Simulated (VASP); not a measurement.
# Sb (relaxed from the layer:graphite structure): computed properties

Calculation: PBEsol GGA, VASP's PBE PAW potentials (set 64) (plane waves; VASP 6.6.1).

```
Quantity                                                         Result
-----------  ----------------------------------------------------------
space group                                                P6/mmm (191)
cell         a = b = 4.954 Å, c = 15.113 Å, α = β = 90.00°, γ = 120.00°
```

```yaml
crystal:
  lattice:
    - [4.95440, 0.00000, 0.00000]
    - [-2.47720, 4.29064, 0.00000]
    - [0.00000, 0.00000, 15.11290]
  atoms:
    - { symbol: Sb, position: [0.00000, 0.00000, 0.50000] }
    - { symbol: Sb, position: [0.66667, 0.33333, 0.50000] }
```

The cell holds vacuum, so volume and density refer to the whole cell.  The cell holds a wide vacuum, so values per volume refer to the whole cell.

The cell is a hypothetical flat honeycomb sheet with vacuum, kept flat by its symmetry; a free-standing honeycomb layer of Sb prefers to buckle. The length c is only the repeat distance across the vacuum, not a property of the sheet.
